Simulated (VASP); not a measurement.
All values below come from PBE GGA, VASP's PBE PAW potentials (set 64) (plane waves; VASP 6.6.1).

The input files of a VASP run:

**INCAR**
```
PREC  =  Accurate
SYSTEM  =  SnO
LASPH  =  .True.
ISMEAR  =  0   # Gaussian
LREAL  =  .False.   # projection in real space or not
LMAXMIX  =  4   # l cut-off of mixed one-centre charges
LCHARG  =  .False.
GGA  =  PE   # PBE
ALGO  =  Normal   # blocked Davidson
ISIF  =  2   # forces and stress, cell fixed
NELM  =  100   # most electronic steps
LWAVE  =  .False.
EDIFF  =  1E-6
ENCUT  =  520   # plane-wave cut-off (eV)
SIGMA  =  0.05
```

File KPOINTS:
```
Automatic
0
G
  5 5 4
0 0 0
```

### POSCAR
```
SnO
1
    3.8000000000     0.0000000000     0.0000000000
    0.0000000000     3.8000000000     0.0000000000
    0.0000000000     0.0000000000     4.8400000000
Sn O
2 2
Direct
  0.5000000000   0.0000000000   0.7620000000
  0.0000000000   0.5000000000   0.2380000000
  0.5000000000   0.5000000000   0.0000000000
  0.0000000000   0.0000000000   0.0000000000
```

POTCAR, in this order: Sn_d O (PBE.64 set). Program: vasp_std.

The run wrote:

**OSZICAR**
```
       N       E                     dE             d eps       ncg     rms          rms(c)
DAV:   1     0.407165024679E+03    0.40717E+03   -0.20643E+04   864   0.254E+03
DAV:   2     0.287431202245E+02   -0.37842E+03   -0.37165E+03   944   0.587E+02
DAV:   3    -0.242222029945E+02   -0.52965E+02   -0.52496E+02  1008   0.192E+02
DAV:   4    -0.262992480276E+02   -0.20770E+01   -0.20746E+01   992   0.430E+01
DAV:   5    -0.263591041700E+02   -0.59856E-01   -0.59850E-01  1136   0.731E+00    0.117E+01
DAV:   6    -0.226721620645E+02    0.36869E+01   -0.24553E+01  1440   0.520E+01    0.468E+00
DAV:   7    -0.226806524735E+02   -0.84904E-02   -0.22242E+00   992   0.979E+00    0.257E+00
DAV:   8    -0.226862224894E+02   -0.55700E-02   -0.58852E-01  1272   0.581E+00    0.107E+00
DAV:   9    -0.226628595492E+02    0.23363E-01   -0.18747E-01  1320   0.427E+00    0.257E-01
DAV:  10    -0.226650915167E+02   -0.22320E-02   -0.20679E-02  1280   0.128E+00    0.205E-01
DAV:  11    -0.226641639740E+02    0.92754E-03   -0.69129E-03  1344   0.808E-01    0.315E-02
DAV:  12    -0.226642578133E+02   -0.93839E-04   -0.78759E-04   960   0.176E-01    0.518E-02
DAV:  13    -0.226642282671E+02    0.29546E-04   -0.17322E-04  1264   0.153E-01    0.685E-03
DAV:  14    -0.226642293431E+02   -0.10760E-05   -0.16038E-05   976   0.310E-02    0.450E-03
DAV:  15    -0.226642294650E+02   -0.12189E-06   -0.15015E-06   784   0.118E-02
   1 F= -.22664229E+02 E0= -.22664229E+02  d E =-.136118E-11
```

OUTCAR:
```
------------------------ aborting loop because EDIFF is reached ----------------------------------------
  FORCE on cell =-STRESS in cart. coord.  units (eV):
  Direction    XX          YY          ZZ          XY          YZ          ZX
  --------------------------------------------------------------------------------------
  Total        2.2336756      2.2336756      1.6935710      0.0000000     -0.0000000      0.0000000
  in kB       51.2056781     51.2056781     38.8241042      0.0000000     -0.0000000      0.0000000
  external PRESSURE =      47.0784868 kB  Pullay stress =       0.0000000 kB
  volume of cell :       69.89
      direct lattice vectors                 reciprocal lattice vectors
     3.800000000  0.000000000  0.000000000     0.263157895  0.000000000  0.000000000
     0.000000000  3.800000000  0.000000000     0.000000000  0.263157895  0.000000000
     0.000000000  0.000000000  4.840000000     0.000000000  0.000000000  0.206611570
 POSITION                                       TOTAL-FORCE (eV/Angst)
 -----------------------------------------------------------------------------------
      1.90000      0.00000      3.68808         0.000000      0.000000     -0.468523
      0.00000      1.90000      1.15192        -0.000000      0.000000      0.468523
      1.90000      1.90000      0.00000         0.000000      0.000000      0.000000
      0.00000      0.00000      0.00000         0.000000     -0.000000      0.000000
 -----------------------------------------------------------------------------------
    total drift:                                0.000000      0.000000      0.000000
  FREE ENERGIE OF THE ION-ELECTRON SYSTEM (eV)
  ---------------------------------------------------
  free  energy   TOTEN  =       -22.6642294650 eV

  energy  without entropy=      -22.6642294650  energy(sigma->0) =      -22.66422947
```
(Selected blocks of OUTCAR.)

**OUTCAR**
```
 val. band max:        7.2467498715   @ k =   0.0000   0.0000   0.0000

 cond. band min:       7.7015117338   @ k =   0.4000   0.4000   0.0000


 Fermi energy:         7.4670741887

 k-point     1 :       0.0000    0.0000    0.0000
  band No.  band energies     occupation
      1     -14.8246      2.00000
      2     -14.3783      2.00000
      3     -14.3783      2.00000
      4     -14.3773      2.00000
      5     -14.3335      2.00000
      6     -14.3243      2.00000
      7     -14.2772      2.00000
      8     -14.2739      2.00000
      9     -14.2495      2.00000
     10     -14.2495      2.00000
     11     -13.0756      2.00000
     12     -10.3854      2.00000
     13      -0.4827      2.00000
     14       0.4993      2.00000
     15       0.9011      2.00000
     16       0.9011      2.00000
     17       3.7028      2.00000
     18       4.0162      2.00000
     19       4.0162      2.00000
     20       7.2467      2.00000
     21       9.3392      0.00000
     22      11.5986      0.00000
     23      11.9043      0.00000
     24      11.9043      0.00000

 k-point     2 :       0.2000    0.0000    0.0000
  band No.  band energies     occupation
      1     -14.8034      2.00000
      2     -14.4260      2.00000
      3     -14.3705      2.00000
      4     -14.3689      2.00000
      5     -14.3470      2.00000
      6     -14.3367      2.00000
      7     -14.3097      2.00000
      8     -14.2847      2.00000
      9     -14.2581      2.00000
     10     -14.2495      2.00000
     11     -12.7398      2.00000
     12     -10.5882      2.00000
     13      -0.6141      2.00000
     14       0.5264      2.00000
     15       1.1140      2.00000
     16       1.1610      2.00000
     17       3.2077      2.00000
     18       3.6684      2.00000
     19       3.7156      2.00000
     20       7.0314      2.00000
     21      10.2019      0.00000
     22      10.3457      0.00000
     23      12.1565      0.00000
     24      12.1979      0.00000
...
```

Unless said otherwise, spin-orbit coupling is left out, though it shifts the bands of the heavy elements here.

The compound is SnO in the litharge structure. The cell was not relaxed at this level. The band edges printed are those on the 5 × 5 × 4 mesh, which misses the point M (0.5, 0.5, 0), where the conduction band of SnO has its minimum, so they give too wide a gap for this level.
